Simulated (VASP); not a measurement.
# Mo3Pt (Fm-3m) in VASP: a series of runs

The runs below take Mo3Pt through relaxation of cell and atoms, single point, with PBEsol.

All numbers are computed with VASP 6.6.1; they aren't measurements. Logs are shortened: lines on timing, memory, paths and dates and some standing lists are left out, and cuts for length are marked.

## (1) The cell of the first run

It takes space group Fm-3m (No. 225, cubic). Conventional cell: a = 6.268 Å, b = 6.268 Å, c = 6.268 Å, α = 90.00°, β = 90.00°, γ = 90.00°. Pt (site symmetry m-3m) has 14 Mo at 2.71 to 3.13 Å within 3.6 Å. Mo (site symmetry m-3m) has 8 Mo at 2.71 Å and 6 Pt at 3.13 Å within 3.6 Å. Within 3.6 Å of Mo (site symmetry -43m) lie 4 Pt at 2.71 Å and 10 Mo at 2.71 to 3.13 Å.

## (2) Relaxation of cell and atoms, PBEsol

The input, INCAR:

```
SYSTEM = Mo3Pt
  PREC = Accurate
  ENCUT = 500
  EDIFF = 1E-7
  ISMEAR = 1
  SIGMA = 0.05
  LREAL = .False.
  LASPH = .True.
  NELM = 120
  ALGO = Normal
  ISIF = 3
  LWAVE = .False.
  LCHARG = .False.
  GGA = PS
  IBRION = 2
  NSW = 80
  EDIFFG = -0.03
  GGA_COMPAT = .False.
  NELMIN = 4
```

The input, KPOINTS:

```
regular mesh
0
Gamma
  6 6 6
  0 0 0
```

The input, POSCAR:

```
Mo3Pt
1.0
    0.0000000000      3.1340433084      3.1340433084
    3.1340433084      0.0000000000      3.1340433084
    3.1340433084      3.1340433084      0.0000000000
Pt Mo
1 3
Direct
    0.0000000000      0.0000000000      0.0000000000
    0.5000000000      0.5000000000      0.5000000000
    0.2500000000      0.2500000000      0.2500000000
    0.7500000000      0.7500000000      0.7500000000
```

Potentials or basis: VASP PAW PBE potentials, release 64 (Pt, Mo_sv).

Started as:

```sh
> cat potpaw_PBE.64/Pt/POTCAR potpaw_PBE.64/Mo_sv/POTCAR > POTCAR
> mpirun -np 1 vasp_std > vasp.out
```

OUTCAR:

```text
SYSTEM = Mo3Pt
   PREC = Accurate
   ENCUT = 500
   EDIFF = 1E-7
   ISMEAR = 1
   LREAL = .False.
   LASPH = .True.
   NELM = 120
   ISIF = 3
   GGA = PS
   IBRION = 2
   NSW = 80
   EDIFFG = -0.03
   NELMIN = 4

 ion  position               nearest neighbor table
   1  0.000  0.000  0.000-   3 2.71   4 2.71   4 2.71   4 2.71   4 2.71   3 2.71   3 2.71   3 2.71
                             2 3.13   2 3.13   2 3.13   2 3.13   2 3.13   2 3.13
   2  0.500  0.500  0.500-   3 2.71   4 2.71   3 2.71   3 2.71   3 2.71   4 2.71   4 2.71   4 2.71
                             1 3.13   1 3.13   1 3.13   1 3.13   1 3.13   1 3.13
   3  0.250  0.250  0.250-   1 2.71   2 2.71   1 2.71   1 2.71   1 2.71   2 2.71   2 2.71   2 2.71
                             4 3.13   4 3.13   4 3.13   4 3.13   4 3.13   4 3.13
   4  0.750  0.750  0.750-   1 2.71   2 2.71   2 2.71   2 2.71   2 2.71   1 2.71   1 2.71   1 2.71
                             3 3.13   3 3.13   3 3.13   3 3.13   3 3.13   3 3.13

  LATTYP: Found a face centered cubic cell.
 ALAT       =     6.2680866168

  Lattice vectors:

 A1 = (   0.0000000000,   3.1340433084,   3.1340433084)
 A2 = (   3.1340433084,   0.0000000000,   3.1340433084)
 A3 = (   3.1340433084,   3.1340433084,   0.0000000000)

Analysis of symmetry for initial positions (statically):
=====================================================================
 Subroutine PRICEL returns:
 Original cell was already a primitive cell.

 Routine SETGRP: Setting up the symmetry group for a
 face centered cubic supercell.

 Subroutine GETGRP returns: Found 48 space group operations
 (whereof 48 operations were pure point group operations)
 out of a pool of 48 trial point group operations.

The static configuration has the point symmetry O_h .

Analysis of symmetry for dynamics (positions and initial velocities):
=====================================================================
 Subroutine PRICEL returns:
 Original cell was already a primitive cell.

 Routine SETGRP: Setting up the symmetry group for a
 face centered cubic supercell.

 Subroutine GETGRP returns: Found 48 space group operations
 (whereof 48 operations were pure point group operations)
 out of a pool of 48 trial point group operations.

The dynamic configuration has the point symmetry O_h .

 Subroutine INISYM returns: Found 48 space group operations
 (whereof 48 operations are pure point group operations),
 and found     1 'primitive' translations

[... 88 lines left out ...]
   NELM   =    120;   NELMIN=  4; NELMDL= -5     # of ELM steps
   EDIFF  = 0.1E-06   stopping-criterion for ELM
   LREAL  =      F    real-space projection
   EDIFFG = -.3E-01   stopping-criterion for IOM
   NSW    =     80    number of steps for IOM
   IBRION =      2    ionic relax: 0-MD 1-quasi-New 2-CG
   NFREE  =      1    steps in history (QN), initial steepest desc. (CG)
   ISIF   =      3    stress and relaxation
   ISYM   =      2    0-nonsym 1-usesym 2-fastsym
   POTIM  = 0.5000    time-step for ionic-motion
   TEBEG  =    0.0;   TEEND  =   0.0 temperature during run
   PSTRESS=    0.0 pullay stress
   NELECT =      52.0000    total number of electrons
   NUPDOWN=      -1.0000    fix difference up-down
   EMIN   =  10.00;   EMAX   =-10.00  energy-range for DOS
   EFERMI =   0.00;   METHOD = LEGACY
   ISMEAR =     1;   SIGMA  =   0.05  broadening in eV -4-tet -1-fermi 0-gaus
   EFERMI_NEDOS =   21; number of points for ismear=-14 and -15
   IALGO  =     38    algorithm
   IMIX   =      4    mixing-type and parameters
     AMIX     =   0.40;   BMIX     =  1.00
     AMIX_MAG =   1.60;   BMIX_MAG =  1.00
  volume/ion in A,a.u.               =      15.39       103.87
  Fermi-wavevector in a.u.,A,eV,Ry     =   1.547489  2.924331 32.582181  2.394723
  Thomas-Fermi vector in A             =   2.652575
   LORBIT       =      0    0 simple, 1 ext, 2 COOP (PROOUT), +10 PAW based schemes
   GGA     = PS    functional components
   LHFCALC =     F    Hartree Fock is set to
   AEXX    =    0.0000 exact exchange contribution
   IVDW    =     0    specifies the selected vdW correction
   LEPSILON=     F    determine dielectric tensor
   LRPA    =     F    only Hartree local field effects (RPA)
 conjugate gradient relaxation of ions
 non-spin polarized calculation
 Methfessel and Paxton  Order N= 1 SIGMA  =   0.05
  energy-cutoff  :      500.00
  volume of cell :       61.57
 maximum number of plane-waves:      1588
   NGX = 17   NGY = 17   NGZ = 17

 number of electron      52.0000012 magnetization

 Free energy of the ion-electron system (eV)
  ---------------------------------------------------
  ext. energy  EPLUGINS =         0.00000000
  ---------------------------------------------------
  free energy    TOTEN  =       -41.54652101 eV

  energy without entropy =      -41.54425882  energy(sigma->0) =      -41.54576695

 E-fermi :  12.3207     XC(G=0): -13.5901

 val. band max:       12.3102632163   @ k =  -0.3333   0.1667   0.0000
 cond. band min:      12.3263488159   @ k =   0.5000   0.1667   0.0000
 fundamental gap:      0.0160855996
 Fermi energy:        12.3207014088

 k-point     1 :       0.0000    0.0000    0.0000
  band No.  band energies     occupation
      1     -48.7787      2.00000
      2     -48.6125      2.00000
      3     -48.3893      2.00000
      4     -23.0157      2.00000
      5     -23.0157      2.00000
      6     -23.0157      2.00000
[... 533 lines left out ...]
     30      14.1263      0.00000
     31      14.3344      0.00000

------------------------ aborting loop because EDIFF is reached ----------------------------------------

  FORCE on cell =-STRESS in cart. coord.  units (eV):
  Direction    XX          YY          ZZ          XY          YZ          ZX
  --------------------------------------------------------------------------------------
  -------------------------------------------------------------------------------------
  Total        0.0672080      0.0672080      0.0672080      0.0000000      0.0000000      0.0000000
  in kB        1.7489873      1.7489873      1.7489873      0.0000000      0.0000000      0.0000000
  external PRESSURE =       1.7489873 kB  Pullay stress =       0.0000000 kB

 VOLUME and BASIS-vectors are now :
 -----------------------------------------------------------------------------
  energy-cutoff  :      500.00
  volume of cell :       61.57
      direct lattice vectors                 reciprocal lattice vectors
     0.000000000  3.134043308  3.134043308    -0.159538319  0.159538319  0.159538319
     3.134043308  0.000000000  3.134043308     0.159538319 -0.159538319  0.159538319
     3.134043308  3.134043308  0.000000000     0.159538319  0.159538319 -0.159538319

 POSITION                                       TOTAL-FORCE (eV/Angst)
 -----------------------------------------------------------------------------------
      0.00000      0.00000      0.00000         0.000000     -0.000000     -0.000000
      3.13404      3.13404      3.13404         0.000000     -0.000000     -0.000000
      1.56702      1.56702      1.56702        -0.000000     -0.000000     -0.000000
      4.70106      4.70106      4.70106         0.000000      0.000000      0.000000
 -----------------------------------------------------------------------------------
    total drift:                               -0.000000     -0.000000      0.000000

  FREE ENERGIE OF THE ION-ELECTRON SYSTEM (eV)
  ---------------------------------------------------
  free  energy   TOTEN  =       -41.5465210078 eV

  energy  without entropy=      -41.5442588231  energy(sigma->0) =      -41.54576695

 reached required accuracy - stopping structural energy minimisation
```

OSZICAR:

```text
N       E                     dE             d eps       ncg     rms          rms(c)
DAV:   1     0.576856413804E+03    0.57686E+03   -0.31217E+04  1000   0.168E+03
DAV:   2    -0.221867030874E+02   -0.59904E+03   -0.58835E+03  1090   0.513E+02
DAV:   3    -0.440590981402E+02   -0.21872E+02   -0.21193E+02  1309   0.890E+01
DAV:   4    -0.444338488887E+02   -0.37475E+00   -0.36311E+00  1092   0.102E+01
DAV:   5    -0.444447274584E+02   -0.10879E-01   -0.10846E-01  1209   0.149E+00    0.297E+01
DAV:   6    -0.420853739887E+02    0.23594E+01   -0.83627E+00  1098   0.196E+01    0.108E+01
DAV:   7    -0.419217970705E+02    0.16358E+00   -0.48219E+00  1152   0.143E+01    0.476E+00
DAV:   8    -0.415657688418E+02    0.35603E+00   -0.23509E+00  1158   0.819E+00    0.194E+00
DAV:   9    -0.415568140174E+02    0.89548E-02   -0.13136E-01  1399   0.230E+00    0.100E+00
DAV:  10    -0.415471258449E+02    0.96882E-02   -0.55738E-02  1186   0.173E+00    0.253E-01
DAV:  11    -0.415465282266E+02    0.59762E-03   -0.40041E-03  1160   0.482E-01    0.704E-02
DAV:  12    -0.415465259598E+02    0.22669E-05   -0.45614E-04  1340   0.128E-01    0.276E-02
DAV:  13    -0.415465208990E+02    0.50607E-05   -0.41881E-05  1229   0.492E-02    0.601E-03
DAV:  14    -0.415465207927E+02    0.10636E-06   -0.24146E-06  1230   0.119E-02    0.306E-03
DAV:  15    -0.415465210618E+02   -0.26917E-06   -0.22843E-07   832   0.378E-03    0.115E-03
DAV:  16    -0.415465210078E+02    0.54058E-07   -0.11906E-07   727   0.205E-03
   1 F= -.41546521E+02 E0= -.41545767E+02  d E =-.415465E+02
```

Wall time 38 s (1 thread of Intel Xeon 8259CL, shared host); peak memory 0.19 GiB.

What came out:

* Free energy: -41.5465 eV
* Pressure after relaxing: 0.2 GPa
* Band gap on the k mesh: zero (band 26 reaches 12.48 eV, above the bottom of band 27 at 12.21 eV)

Final structure:
```
Pt Mo
1.0
     0.00000    3.13404    3.13404
     3.13404    0.00000    3.13404
     3.13404    3.13404    0.00000
Pt Mo
1 3
Cartesian
  0.0000 0.0000 0.0000
  3.1340 3.1340 3.1340
  1.5670 1.5670 1.5670
  4.7011 4.7011 4.7011
```

Caveat: the relaxation stopped at its first step, so nothing moved; the PAW data sets were made with another functional, which shifts forces and pressure a little; spin-orbit coupling is left out, which moves the levels of the heavy elements.

## (3) Single point, PBEsol

This run uses another cell than the first one, of 15.24 Å³/atom, 0.990 times its volume.

The input, INCAR:

```
SYSTEM = Mo3Pt
PREC = Accurate
ENCUT = 500
EDIFF = 1E-6
ISMEAR = 1
SIGMA = 0.05
LREAL = .False.
LASPH = .True.
NELM = 120
ALGO = Normal
ISIF = 2
LWAVE = .False.
LCHARG = .True.
GGA = PS
LELF = .True.
LVHAR = .True.
NBANDS = 34
GGA_COMPAT = .False.
```

The input, KPOINTS:

```
Automatic mesh
0
Gamma
  6 6 6
  0 0 0
```

The input, POSCAR:

```
Mo3Pt
1.0
    0.0000000000      3.1235614799      3.1235614799
    3.1235614799      0.0000000000      3.1235614799
    3.1235614799      3.1235614799      0.0000000000
Pt Mo
1 3
Direct
    0.0000000000      0.0000000000      0.0000000000
    0.5000000000      0.5000000000      0.5000000000
    0.2500000000      0.2500000000      0.2500000000
    0.7500000000      0.7500000000      0.7500000000
```

Potentials or basis: VASP PAW PBE potentials, release 64 (Pt, Mo_sv).

Started as:

```sh
> cat potpaw_PBE.64/Pt/POTCAR potpaw_PBE.64/Mo_sv/POTCAR > POTCAR
> mpirun -np 1 vasp_std > vasp.out
```

OUTCAR:

```text
SYSTEM = Mo3Pt
   PREC = Accurate
   ENCUT = 500
   EDIFF = 1E-6
   ISMEAR = 1
   LREAL = .False.
   LASPH = .True.
   NELM = 120
   ISIF = 2
   GGA = PS

 ion  position               nearest neighbor table
   1  0.000  0.000  0.000-   4 2.71   4 2.71   4 2.71   3 2.71   3 2.71   3 2.71   4 2.71   3 2.71
                             2 3.12   2 3.12   2 3.12   2 3.12   2 3.12   2 3.12
   2  0.500  0.500  0.500-   3 2.71   3 2.71   3 2.71   4 2.71   4 2.71   4 2.71   4 2.71   3 2.71
                             1 3.12   1 3.12   1 3.12   1 3.12   1 3.12   1 3.12
   3  0.250  0.250  0.250-   1 2.71   1 2.71   1 2.71   2 2.71   2 2.71   2 2.71   2 2.71   1 2.71
                             4 3.12   4 3.12   4 3.12   4 3.12   4 3.12   4 3.12
[... 786 lines left out ...]
  Total        1.1576774      1.1576774      1.1576774      0.0000000     -0.0000000      0.0000000
  in kB       30.4311216     30.4311216     30.4311216      0.0000000     -0.0000000      0.0000000
  external PRESSURE =      30.4311216 kB  Pullay stress =       0.0000000 kB

 VOLUME and BASIS-vectors are now :
 -----------------------------------------------------------------------------
  energy-cutoff  :      500.00
  volume of cell :       60.95
      direct lattice vectors                 reciprocal lattice vectors
     0.000000000  3.123561480  3.123561480    -0.160073686  0.160073686  0.160073686
     3.123561480  0.000000000  3.123561480     0.160073686 -0.160073686  0.160073686
     3.123561480  3.123561480  0.000000000     0.160073686  0.160073686 -0.160073686

 POSITION                                       TOTAL-FORCE (eV/Angst)
 -----------------------------------------------------------------------------------
      0.00000      0.00000      0.00000        -0.000000     -0.000000      0.000000
      3.12356      3.12356      3.12356        -0.000000     -0.000000      0.000000
      1.56178      1.56178      1.56178         0.000000      0.000000      0.000000
      4.68534      4.68534      4.68534        -0.000000     -0.000000     -0.000000
 -----------------------------------------------------------------------------------
    total drift:                               -0.000000     -0.000000      0.000000

  FREE ENERGIE OF THE ION-ELECTRON SYSTEM (eV)
  ---------------------------------------------------
  free  energy   TOTEN  =       -41.5401365961 eV

  energy  without entropy=      -41.5376341342  energy(sigma->0) =      -41.53930244
```

OSZICAR:

```text
N       E                     dE             d eps       ncg     rms          rms(c)
DAV:   1     0.555545931255E+03    0.55555E+03   -0.31072E+04  1112   0.153E+03
DAV:   2    -0.274933180708E+02   -0.58304E+03   -0.56943E+03  1240   0.475E+02
DAV:   3    -0.441879660072E+02   -0.16695E+02   -0.16255E+02  1332   0.785E+01
DAV:   4    -0.444153714822E+02   -0.22741E+00   -0.22503E+00  1214   0.828E+00
DAV:   5    -0.444178594882E+02   -0.24880E-02   -0.24875E-02  1176   0.904E-01    0.304E+01
DAV:   6    -0.421071172362E+02    0.23107E+01   -0.77705E+00  1142   0.180E+01    0.115E+01
DAV:   7    -0.419661021052E+02    0.14102E+00   -0.43618E+00  1184   0.138E+01    0.510E+00
DAV:   8    -0.415591692796E+02    0.40693E+00   -0.22265E+00  1194   0.816E+00    0.195E+00
DAV:   9    -0.415474972212E+02    0.11672E-01   -0.91199E-02  1268   0.200E+00    0.762E-01
DAV:  10    -0.415409593958E+02    0.65378E-02   -0.25598E-02  1224   0.138E+00    0.259E-01
DAV:  11    -0.415401536817E+02    0.80571E-03   -0.23504E-03  1200   0.406E-01    0.812E-02
DAV:  12    -0.415401375367E+02    0.16145E-04   -0.26781E-04  1286   0.989E-02    0.212E-02
DAV:  13    -0.415401363005E+02    0.12362E-05   -0.21815E-05  1082   0.339E-02    0.659E-03
DAV:  14    -0.415401365961E+02   -0.29559E-06   -0.64645E-07   626   0.620E-03
   1 F= -.41540137E+02 E0= -.41539302E+02  d E =-.250246E-02
```

stdout:

```text
POSCAR found type information on POSCAR PtMo
 POSCAR found :  2 types and       4 ions
 scaLAPACK will be used
 -----------------------------------------------------------------------------
|                                                                             |
|                                                                             |
|     You enforced a specific xc type in the INCAR file but a different       |
|     I HOPE YOU KNOW WHAT YOU ARE DOING!                                     |
|                                                                             |
 -----------------------------------------------------------------------------

 LDA part: xc-table for (Slater+PW92), standard interpolation
 POSCAR, INCAR and KPOINTS ok, starting setup
 FFT: planning ... GRIDC
 FFT: planning ... GRID_SOFT
 FFT: planning ... GRID
 WAVECAR not read
 entering main loop
```

Wall time 15 s (1 thread of Intel Xeon 6975P-C (Granite Rapids), shared host); peak memory 0.18 GiB.

What came out:

- Free energy: -41.5401 eV
- Pressure: 3.0 GPa
- Band gap on the k mesh: zero (band 26 reaches 12.66 eV, above the bottom of band 27 at 12.38 eV)

Levels at points of the mesh, in eV from the Fermi level:
```
           k point  band 23  band 24  band 25  band 26  band 27  band 28  band 29  band 30
(0.00, 0.00, 0.00)    -1.76    -1.76    -0.55    -0.55     2.10     2.10     2.54     2.54
(0.50, 0.00, 0.00)    -2.85    -2.85     0.16     0.16     0.99     0.99     1.81     1.81
(0.50, 0.50, 0.00)    -1.21    -0.80    -0.80    -0.05     0.88     0.95     1.15     1.15
```

Caveat: the PAW data sets were made with another functional, which shifts forces and pressure a little; spin-orbit coupling is left out, which moves the levels of the heavy elements.

(Continued in part 2 of 2.)
